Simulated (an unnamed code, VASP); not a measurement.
**GaAsP2 (CuAu-ordered zincblende type (invented)): VASP beside the unnamed code**

Wanted: the spread between two codes on one cell, functional and k mesh. The cell is generated by rule, not measured, and may not be a known phase. Of the first pair: The two relaxations start from unlike cells of this crystal (the structure described is the unnamed code's start), so only their ends are compared.

Program: the unnamed code. Level of theory: plane waves, with VASP 6.6.1 beside it; PBE. Results are calculated unless marked as measured.

## Step 1: Set-up

The structure is tetragonal, space group P-4m2 (No. 115). The conventional cell has a = 3.764 Å, b = 3.764 Å, c = 5.323 Å, α = 90.00°, β = 90.00°, γ = 90.00°. Nearest to Ga lie 4 P at 2.31 Å. As has 4 P at 2.31 Å nearest. Nearest to P lie 2 As at 2.31 Å and 2 Ga at 2.31 Å. Farther neighbours are not listed.

Structure file:

```xyz
4
Lattice="3.7641 0.0000 0.0000 0.0000 3.7641 0.0000 0.0000 0.0000 5.3232" Properties=species:S:1:pos:R:3 pbc="T T T"
Ga    0.0000    0.0000    0.0000
As    1.8820    1.8820    2.6616
P     0.0000    1.8820    1.3308
P     1.8820    0.0000    3.9924
```

## Step 2: VASP: relaxation of cell and atoms, PBE, pair 1

The relaxed volume is the usual yardstick between codes: in a stiff, nearly cubic crystal its relative difference is about their pressure difference at one cell divided by the bulk modulus.

Lines of VASP's logs that name or quote its potential files are left out.

Input file INCAR:

```
SYSTEM = GaAsP2
PREC = Accurate
ENCUT = 500
EDIFF = 1E-07
NELM = 120
ISMEAR = 0
SIGMA = 0.1
LREAL = .FALSE.
ALGO = Normal
GGA = PE
NBANDS = 20
LORBIT = 11
LWAVE = .FALSE.
LCHARG = .FALSE.
ISIF = 3
IBRION = 2
NSW = 80
EDIFFG = -0.005
LASPH = .TRUE.
GGA_COMPAT = .FALSE.
NELMIN = 4
KPAR = 2
```

Input file POSCAR:

```
GaAsP2
1.0
    4.3204822723      0.0000000000      0.0000000000
    0.0000000000      4.3204822723      0.0000000000
    0.0000000000      0.0000000000      4.4501009164
Ga As P
1 1 2
Direct
    0.0000000000      0.0000000000      0.0000000000
    0.5000000000      0.5000000000      0.5000000000
    0.0000000000      0.5000000000      0.2697467298
    0.5000000000      0.0000000000      0.7302532702
```

Input file KPOINTS:

```
Automatic mesh
0
Gamma
6 6 4
0 0 0
```

PAW data sets: Ga_d, As and P (PBE family, release 64).

Launch:

```console
$ mpirun -np 2 vasp_std
```

Numbers of over 12 decimals in the logs are rounded to 6 here.

Output:

```text
[banner, memory and clock lines left out]
running    2 mpi-ranks, on    1 nodes
 distrk:  each k-point on    1 cores,    2 groups
 distr:  one band on    1 cores,    1 groups

 POSCAR found type information on POSCAR GaAsP
 POSCAR found :  3 types and       4 ions
 LDA part: xc-table for (Slater+PW92), standard interpolation
 POSCAR, INCAR and KPOINTS ok, starting setup
 FFT: planning ... GRIDC
 FFT: planning ... GRID_SOFT
 FFT: planning ... GRID
 WAVECAR not read
 entering main loop
       N       E                     dE             d eps       ncg     rms          rms(c)
DAV:   1     0.164958831941E+03    0.16496E+03   -0.12742E+04  1256   0.161E+03
DAV:   2    -0.219848192864E-01   -0.16498E+03   -0.15751E+03  1320   0.353E+02
DAV:   3    -0.178828329420E+02   -0.17861E+02   -0.17027E+02  1540   0.944E+01
DAV:   4    -0.184817953974E+02   -0.59896E+00   -0.59597E+00  1480   0.165E+01
DAV:   5    -0.184970956329E+02   -0.15300E-01   -0.15293E-01  1576   0.259E+00    0.653E+00
DAV:   6    -0.182630561980E+02    0.23404E+00   -0.49741E-01  1796   0.102E+01    0.401E+00
DAV:   7    -0.182346325528E+02    0.28424E-01   -0.15816E-01  1504   0.241E+00    0.114E+00
DAV:   8    -0.182323745127E+02    0.22580E-02   -0.19907E-02  1616   0.154E+00    0.175E-01
DAV:   9    -0.182325225378E+02   -0.14803E-03   -0.16410E-03  1600   0.479E-01    0.945E-02
DAV:  10    -0.182325611676E+02   -0.38630E-04   -0.24755E-04  1696   0.118E-01    0.333E-02
DAV:  11    -0.182325835778E+02   -0.22410E-04   -0.42973E-05  1640   0.685E-02    0.150E-02
DAV:  12    -0.182325865411E+02   -0.29632E-05   -0.74151E-06  1384   0.189E-02    0.240E-03
DAV:  13    -0.182325866542E+02   -0.11314E-06   -0.41272E-07  1580   0.453E-03    0.818E-04
DAV:  14    -0.182325867088E+02   -0.54571E-07   -0.48234E-08   912   0.246E-03
   1 F= -.18232587E+02 E0= -.18231079E+02  d E =-.182326E+02
 curvature:   0.00 expect dE= 0.000E+00 dE for cont linesearch  0.000E+00
 trial: gam= 0.00000 g(F)=  0.253E-06 g(S)=  0.800E-04 ort = 0.000E+00 (trialstep = 0.100E+01)
 search vector abs. value=  0.803E-04
 bond charge predicted
       N       E                     dE             d eps       ncg     rms          rms(c)
DAV:   1    -0.182328918282E+02   -0.30517E-03   -0.51909E-03  1688   0.976E-01    0.106E-01
DAV:   2    -0.182326852704E+02    0.20656E-03   -0.60418E-04  1624   0.405E-01    0.512E-02
DAV:   3    -0.182326180005E+02    0.67270E-04   -0.92055E-05  1664   0.142E-01    0.112E-02
DAV:   4    -0.182326124496E+02    0.55510E-05   -0.15214E-05  1472   0.414E-02    0.394E-03
DAV:   5    -0.182326115202E+02    0.92940E-06   -0.84775E-07  1636   0.917E-03    0.119E-03
DAV:   6    -0.182326114595E+02    0.60672E-07   -0.98317E-08   796   0.348E-03
   2 F= -.18232611E+02 E0= -.18231102E+02  d E =-.247507E-04
 trial-energy change:   -0.000025  1 .order   -0.000029   -0.000080    0.000023
 step:   0.7332(harm=  0.7778)  dis= 0.00006  next Energy=   -18.232615 (dE=-0.279E-04)
 bond charge predicted
       N       E                     dE             d eps       ncg     rms          rms(c)
DAV:   1    -0.182326339912E+02   -0.22471E-04   -0.36996E-04  1692   0.260E-01    0.284E-02
DAV:   2    -0.182326194071E+02    0.14584E-04   -0.43161E-05  1624   0.109E-01    0.137E-02
DAV:   3    -0.182326151209E+02    0.42862E-05   -0.65300E-06  1660   0.377E-02    0.301E-03
DAV:   4    -0.182326150462E+02    0.74716E-07   -0.10738E-06  1388   0.110E-02    0.105E-03
DAV:   5    -0.182326151256E+02   -0.79429E-07   -0.52359E-08   764   0.244E-03
   3 F= -.18232615E+02 E0= -.18231106E+02  d E =-.284168E-04
 curvature:  -0.37 expect dE=-0.182E-05 dE for cont linesearch -0.207E-06
 trial: gam=-0.02255 g(F)=  0.888E-07 g(S)=  0.478E-05 ort = 0.668E-05 (trialstep = 0.947E+00)
 search vector abs. value=  0.461E-05
 reached required accuracy - stopping structural energy minimisation
```

From OUTCAR (step 2):

```text
ion  position               nearest neighbor table
   1  0.000  0.000  0.000-   3 2.47   4 2.47   3 2.47   4 2.47
   2  0.500  0.500  0.500-   3 2.39   4 2.39   4 2.39   3 2.39
   3  0.000  0.500  0.270-   2 2.39   2 2.39   1 2.47   1 2.47
   4  0.500  0.000  0.730-   2 2.39   2 2.39   1 2.47   1 2.47

  LATTYP: Found a simple tetragonal cell.
 ALAT       =     4.3204822723
 C/A-ratio  =     1.0300009665

 Subroutine GETGRP returns: Found  8 space group operations
 (whereof  8 operations were pure point group operations)

The static configuration has the point symmetry D_2d.

 Found     30 irreducible k-points:

   k-points           NKPTS =     30   k-points in BZ     NKDIM =     30   number of bands    NBANDS=     20

   dimension x,y,z NGX =    32 NGY =   32 NGZ =   32
   dimension x,y,z NGXF=    64 NGYF=   64 NGZF=   64

   ENCUT  =  500.0 eV  36.75 Ry    6.06 a.u.   7.88  7.88  8.11*2*pi/ulx,y,z

   NELECT =      28.0000    total number of electrons

 k-points in reciprocal lattice and weights: Automatic mesh
   0.00000000  0.00000000  0.00000000       0.007
   0.16666667  0.00000000  0.00000000       0.028
   0.33333333  0.00000000  0.00000000       0.028
   0.50000000  0.00000000  0.00000000       0.014
   0.16666667  0.16666667  0.00000000       0.028
   0.33333333  0.16666667  0.00000000       0.056
   0.50000000  0.16666667  0.00000000       0.028
   0.33333333  0.33333333  0.00000000       0.028
   0.50000000  0.33333333  0.00000000       0.028
[...]
0.50000000  0.33333333  0.50000000       0.028
   0.50000000  0.50000000  0.50000000       0.007

 average (electrostatic) potential at core
       1 -65.5120       2 -49.9924       3 -83.7847       4 -83.7847

 E-fermi :   5.4746

 k-point     1 :       0.0000    0.0000    0.0000
  band No.  band energies     occupation
    ...
     12       3.5243      2.00000
     13       3.5243      2.00000
     14       3.9779      2.00000
     15       4.9366      2.00000
     16       4.9640      2.00000
     17       7.5308      0.00000
     18       8.1357      0.00000
     19       8.1357      0.00000
     20      11.1315      0.00000

 k-point     2 :       0.1667    0.0000    0.0000
  band No.  band energies     occupation
    ...
     11       1.8344      2.00000
     12       3.2655      2.00000
     13       3.8078      2.00000
     14       4.3114      2.00000
     15       4.7409      2.00000
     16       6.0348      0.00000
     17       7.8226      0.00000
     18       8.2822      0.00000
     19       8.6075      0.00000
     20      11.0669      0.00000

 k-point     3 :       0.3333    0.0000    0.0000
  band No.  band energies     occupation
    ...
     10       0.2336      2.00000
     11       0.8947      2.00000
     12       2.6867      2.00000
     13       3.0442      2.00000
     14       4.0814      2.00000
     15       6.5410      0.00000
     16       6.9859      0.00000
     17       8.7026      0.00000
     18       8.9551      0.00000
     19       9.3816      0.00000
    ...

  Total        0.0034768      0.0034768     -0.0192920      0.0000000      0.0000000      0.0000000
  in kB        0.0669948      0.0669948     -0.3717413      0.0000000      0.0000000      0.0000000
  external PRESSURE =      -0.0792506 kB  Pullay stress =       0.0000000 kB

  energy-cutoff  :      500.00
  volume of cell :       83.15
      direct lattice vectors                 reciprocal lattice vectors
     4.322673828  0.000000000  0.000000000     0.231338297  0.000000000  0.000000000
     0.000000000  4.322673828  0.000000000     0.000000000  0.231338297  0.000000000
     0.000000000 -0.000000000  4.449810206     0.000000000 -0.000000000  0.224728686

 POSITION                                       TOTAL-FORCE (eV/Angst)
 -----------------------------------------------------------------------------------
      0.00000      0.00000      0.00000         0.000000      0.000000      0.000000
      2.16134      2.16134      2.22491         0.000000     -0.000000      0.000000
      0.00000      2.16134      1.20026         0.000000      0.000000     -0.000959
      2.16134      4.32267      3.24955         0.000000     -0.000000      0.000959
 -----------------------------------------------------------------------------------
    total drift:                               -0.000000      0.000000     -0.000000

  FREE ENERGIE OF THE ION-ELECTRON SYSTEM (eV)
  ---------------------------------------------------
  free  energy   TOTEN  =       -18.2326151256 eV

  energy  without entropy=      -18.2295965476  energy(sigma->0) =      -18.23110584

 reached required accuracy - stopping structural energy minimisation

 total charge
# of ion       s       p       d       tot
------------------------------------------
    1        0.878   0.684   9.991  11.553
    2        1.280   1.394   0.081   2.755
    3        1.068   1.390   0.000   2.458
    4        1.068   1.390   0.000   2.458
--------------------------------------------------
tot          4.293   4.858  10.072  19.223

[... 3 further parts left out ...]
```

CONTCAR:

```
GaAsP2
   1.00000000000000
     4.3226738277123813    0.0000000000000000    0.0000000000000000
     0.0000000000000000    4.3226738277123813    0.0000000000000000
     0.0000000000000000   -0.0000000000000000    4.4498102058420512
  Ga              As              P
     1     1     2
Direct
     0.0000000000000000    0.0000000000000000    0.0000000000000000
     0.5000000000000000    0.5000000000000000    0.5000000000000000
     0.0000000000000000    0.5000000000000000    0.2697338613097678
     0.5000000000000000    1.0000000000000000    0.7302661386902322
```

The k-mesh is coarse for a metal. The run keeps the 8 symmetry operations of its start, so it cannot find a distortion of lower symmetry.

## Step 3: unnamed code: relaxation of cell and atoms, PBE, pair 1

The unnamed code runs on its default PAW (the set named soft_2) files.

Its own start cell and the same functional, mesh and smearing now go to the unnamed code, which takes its cutoff from its data sets.

Input file input.yaml:

```yaml
crystal:
  lattice:
    - [3.76405, 0.0, 0.0]
    - [0.0, 3.76405, 0.0]
    - [0.0, 0.0, 5.32317]
  atoms:
    - { symbol: Ga, position: [0.0, 0.0, 0.0] }
    - { symbol: As, position: [0.5, 0.5, 0.5] }
    - { symbol: P, position: [0.0, 0.5, 0.25] }
    - { symbol: P, position: [0.5, 0.0, 0.75] }
kpoints:
  mp_grid: { grid: [6, 6, 4] }
hamiltonian:
  xc: pbe
scf:
  occupations: { method: gaussian, width: 0.1 }
output:
  forces: true
  stress: true
  eigenvalues: true
relax:
  adjacent_minimum: "off"
  f_tol: 0.05
  max_steps: 80
  cell: { stress_tol: 0.5 }
```

Launch:

```console
$ dft run input.yaml --threads 2 --pin off --max-ram 5120MiB --backend cpu --events-out ev --progress --plain --runs-dir out
```

Output:

```text
The last accepted step is kept in <dir> (removed where the run ends without a failure and the disk answers)
Engine: dft, aarch64-unknown-linux-gnu
Pseudopotentials: kind: paw
Pseudopotential: Ga, paw, valence charge 13, recommended cutoff 420 eV (normal), Ga.paw
Pseudopotential: As, paw, valence charge 15, recommended cutoff 420 eV (normal), As.paw
Pseudopotential: P, paw, valence charge 5, recommended cutoff 420 eV (normal), P.paw
Functional definition: PBE
  parameter kappa = 0.804
  parameter beta = 0.066725
  exchange = pbe_x(kappa = kappa, mu = beta*pi^2/3)
  correlation = pbe_c(beta = beta)
Crystal: 4 atoms, lattice volume = 75.419 Å³
Basis set: ecut = 420 eV, 1465 PW (Γ), exchange–correlation on 54×54×72 points (8 copies of the dense FFT grid, shifted against one another)
Bands: 23, of which v1, the nominal top of the filled ones, is band 19 counted from 1 (18 counted from 0)
Symmetry: 8 space group operations
Space group: P-4m2 (ITA 115), of the structure as read, at distance tolerance 4.2e-5 Å
k-points: 30 of 144 (time reversal used)
Non-local potential: Ga, projectors of the file, l = 0: 2, l = 1: 2, l = 2: 3, l = 3: 1
Non-local potential: As, projectors of the file, l = 0: 2, l = 1: 2, l = 2: 3, l = 3: 1
Non-local potential: P, projectors of the file, l = 0: 2, l = 1: 2, l = 2: 2
PAW form: soft (Blöchl's): semilocal exchange-correlation on the pseudo side does not see the compensation charge
PAW one-centre angular grid: Ga, 590 points (default); XC on 64 Gauss nodes
PAW one-centre angular grid: As, 590 points (default); XC on 64 Gauss nodes
PAW one-centre angular grid: P, 110 points (default); XC on 64 Gauss nodes
Initial density: superposition of atomic densities (neutral atoms: chi_scale 0, normalization atom), corrected by the library's trained network
Initial wavefunctions: pseudopotential atomic-orbital guess
Functional: x = pbe(κ = 0.804, μ = 0.219515), c = pbe(β = 0.066725)
SCF iter   1: F=—  HF=-10149.330075 eV  |F-HF|=—  |Δ(HF+E_count)|=         —  Δρ=2.99e-3  dr2=1.55e-2  ethr=1.77e-3  ⟨swp⟩=6.8  Hψ=3467  notcnv=0
preconditioner: auto → Kerker (q_TF=auto, 2.434 Å⁻¹)  [metal: Δε(μ)=0.076 eV  Ē_g=12.198 eV  σ=0.100 eV  W_gap=0.36  n_scr=20 (ndim 8)  ℏωp=22.6 eV  f_vac=0.000  D(μ)=1.35/eV (n_scr^D=6)]
SCF iter   2: F=—  HF=-10149.325619 eV  |F-HF|=—  |Δ(HF+E_count)|=   4.46e-3  Δρ=1.82e-3  dr2=7.05e-3  ethr=4.08e-5  ⟨swp⟩=2.2  Hψ=1171  notcnv=0  defer=1
SCF iter   3: F=—  HF=-10149.325261 eV  |F-HF|=—  |Δ(HF+E_count)|=   3.58e-4  Δρ=1.35e-3  dr2=1.41e-3  ethr=1.86e-5  ⟨swp⟩=2.0  Hψ=1119  notcnv=0  defer=1
SCF iter   4: F=—  HF=-10149.324249 eV  |F-HF|=—  |Δ(HF+E_count)|=   1.01e-3  Δρ=4.83e-4  dr2=2.43e-4  ethr=3.71e-6  ⟨swp⟩=2.0  Hψ=1111  notcnv=0  defer=1
SCF iter   5: F=—  HF=-10149.324254 eV  |F-HF|=—  |Δ(HF+E_count)|=   5.26e-6  Δρ=1.85e-4  dr2=4.18e-5  ethr=6.39e-7  ⟨swp⟩=2.2  Hψ=1250  notcnv=0  defer=1
SCF iter   6: F=—  HF=-10149.324240 eV  |F-HF|=—  |Δ(HF+E_count)|=   1.46e-5  Δρ=1.49e-4  dr2=1.10e-5  ethr=1.10e-7  ⟨swp⟩=2.0  Hψ=1263  notcnv=0  defer=1
SCF iter   7: F=—  HF=-10149.324237 eV  |F-HF|=—  |Δ(HF+E_count)|=   2.91e-6  Δρ=6.77e-5  dr2=2.37e-6  ethr=2.89e-8  ⟨swp⟩=2.0  Hψ=1256  notcnv=0  defer=1
SCF iter   8: F=-10149.324237 eV  HF=-10149.324237 eV  |F-HF|=1.76e-8  |Δ(HF+E_count)|=   5.25e-7  Δρ=8.08e-6  dr2=8.56e-8  ethr=2.63e-10  ⟨swp⟩=6.6  Hψ=3888  notcnv=0
SCF 1 converged in 8 iterations: F = -10149.324237 eV  dr2 = 8.56e-8
  greatest PAW one-centre occupation: 0.999 electrons in one spin orbital (limit 2), on the As atom at site 1 (counted from 0), in its partial waves of l = 2
relax step   1: F+E_penalty+E_count = -10149.32423728 eV  Δ(F+E_penalty+E_count) = +0.000e0 eV  max|allowed force component| = 8.834e-1 eV/Å  Δτ_max = 0.0000 Å  P = +15.664 GPa  Ω = 75.419 Å³  (8 SCF iters, dr2 threshold 1.00e-7 eV, accepted)
[...]
relax step   2: F+E_penalty+E_count = -10149.94384707 eV  Δ(F+E_penalty+E_count) = -6.196e-1 eV  max|allowed force component| = 3.376e-1 eV/Å  Δτ_max = 0.0428 Å  P = +5.983 GPa  Ω = 83.969 Å³  energy of the carried Pulay correction = -1.910e-3 eV  (7 SCF iters, dr2 threshold 4.00e-7 eV, accepted)
[...]
relax step   3: F+E_penalty+E_count = -10150.09830469 eV  Δ(F+E_penalty+E_count) = -1.545e-1 eV  max|allowed force component| = 5.016e-2 eV/Å  Δτ_max = 0.0295 Å  P = +0.738 GPa  Ω = 90.359 Å³  energy of the carried Pulay correction = -3.210e-3 eV  (6 SCF iters, dr2 threshold 4.00e-7 eV, accepted)
[...]
relax step   4: F+E_penalty+E_count = -10150.10331242 eV  Δ(F+E_penalty+E_count) = -5.008e-3 eV  max|allowed force component| = 3.880e-2 eV/Å  Δτ_max = 0.0060 Å  P = -0.185 GPa  Ω = 91.474 Å³  energy of the carried Pulay correction = -3.427e-3 eV  (5 SCF iters, dr2 threshold 4.00e-7 eV, accepted)
[...]
relax step   5: F+E_penalty+E_count = -10150.11413006 eV  Δ(F+E_penalty+E_count) = -1.082e-2 eV  max|allowed force component| = 3.725e-2 eV/Å  Δτ_max = 0.0000 Å  P = +0.003 GPa  Ω = 91.474 Å³  stress off target by 3.75e-1 GPa  SCF on the basis re-selected at this cell (its energy is not comparable with the rows above)  (7 SCF iters)
basis re-selected at this cell: Δ(F+E_penalty+E_count) = -1.082e-2 eV, ΔP = +0.188 GPa vs the last step (what re-selecting the basis moved, of the pressure what is left beyond the Pulay correction that the steps carried, after the strain that the cell walked since its last selection, with what the two solves' SCF thresholds leave and, on support functions, any second-order correction that the steps lacked; it is no measure of the basis error at this ecutwfc). The dense FFT grid was sized anew with the basis: this SCF ran on 30×30×40 points, the steps before it on 27×27×36, so part of this shift can come from that change (see relax.cell in the input reference). [rest of the remark cut]
SCF converged after 7 iterations
Free energy (F): -10150.114130 eV
Harris-Foulkes:  -10150.114130 eV  (|F-HF|=1.93e-10)
Internal energy: -10150.108413 eV  (E = F + TS)
E sigma→0 (E₀):  -10150.111272 eV
Entropy (-TS):   -0.005717 eV (-1.429 meV/atom)
Fermi energy:    7.527186 eV
--- Per-component energies (eV) ---
  E_band       = -353.007201
  E_kinetic    = 354.392713
  E_local      = -4381.522263  (includes V_loc(G=0)·N_el)
  E_nonlocal   = -178.155482
  E_hartree    = 2150.504623
  E_xc         = -269.096139
  E_vxc        = -255.699101  (∫ρ·V_xc dr)
  E_paw        = -4961.835088  (= ΣΔE_a)
  E_vpaw       = -193.033057  (= ΣTr[D̂ρ^β])
  E_aug_tail   = -0.000099  (compensation charges beyond the density's cutoff)
  E_ewald      = -2864.396678
  E_smearing   = -0.005717  (= −TS)
  E_closure    = 0.000000  (closes the sum)
  Σ components = -10150.114130   (vs F -10150.114130, Δ=0.00e0)
--- Forces (eV/Å), atoms counted from 1 ---
  atom   1  Ga     0.00000000     0.00000000     0.00000000
  atom   2  As    -0.00000000    -0.00000000    -0.00000000
  atom   3  P      0.00000000     0.00000000     0.03725089
  atom   4  P      0.00000000     0.00000000    -0.03725089
  max |Σ_I F_I| component: 1.03e-15 eV/Å
--- Stress (GPa, compression-positive) ---
        0.191988       0.000000       0.000000
        0.000000       0.191988       0.000000
        0.000000      -0.000000      -0.374892
  P = ⅓ Tr σ = 0.0030 GPa (0.030 kbar)
--- Band table (eV; the first three rows and the last of 30) ---
  k-point 0: bands = [... 15 lower, 4.8633, 5.4816, 5.4816, 5.4956, 6.9075, 7.3464, 8.5899, 8.5899]
  k-point 1: bands = [... 15 lower, 3.4561, 4.8952, 4.8952, 6.0639, 7.0782, 8.1183, 8.7934, 9.3559]
  k-point 2: bands = [... 15 lower, 3.2388, 4.2803, 4.2803, 6.5256, 6.6425, 8.8632, 9.2909, 10.2565]
  k-point 29: bands = [... 15 lower, 2.4990, 2.4990, 3.1111, 8.6841, 10.0646, 10.0646, 10.7273, 11.1655]
--- Relaxed structure (4 steps of the walk, 4 accepted, 1 SCFs on fresh bases) ---
  F+E_penalty+E_count = -10150.11413006 eV   max|allowed force component| = 3.725e-2 eV/Å   (the final SCF, on the basis selected at the relaxed cell)
  cell:  # Å, volume = 91.4744 Å³
    - [4.113344, 0, 2.7450722648076354e-17]
    - [0, 4.113344, 0]
    - [3.882118018585317e-17, 0, 5.406417]
  atoms:
    - { symbol: Ga, position: [0, 0, -3.2588165998395854e-19] }
    - { symbol: As, position: [0.5, 0.5, 0.5] }
    - { symbol: P, position: [4.889032116380502e-19, 0.5, 0.237545] }
    - { symbol: P, position: [0.5, 0, 0.762455] }
```

Elapsed: 14 s, on 2 threads of Arm Neoverse V2, shared host; peak memory 0.37 GiB.

## Step 4: Differences

Known differences besides the potentials themselves: the data sets hold 38 valence electrons in the unnamed code (on its default PAW (the set named soft_2) files) and 28 in VASP; the cutoff is 420 eV in the unnamed code and 500 eV in VASP; the unnamed code adds a Pulay correction to the stress that steers its cell, VASP none. Total energies have different zeros and are not compared.

The two programs side by side:

```csv
quantity,unnamed code,VASP,difference
volume (Å³),91.47,83.15,+10.02 %
"edge a after relaxation, in the typed setting (Å)",4.113,4.323,-4.84 %
"edge c after relaxation, in the typed setting (Å)",5.406,4.450,+21.50 %
```

(Part 1 of 2 ends here.)

[Lines on the potential files, build, host, timing and source positions are cut from VASP's logs without a mark.]

[Logs are printed without paths, hosts, clocks, repeated set-up lines and the standing remarks that a program may print on its own settings, such as how far it seeks lower states.]

[Hosts, paths, dates, database ids (printed as entryN), source tags and the programs' standing remarks are cut or masked in the printed files.]

[VASP runs that did not converge can be left out without a line of their own.]
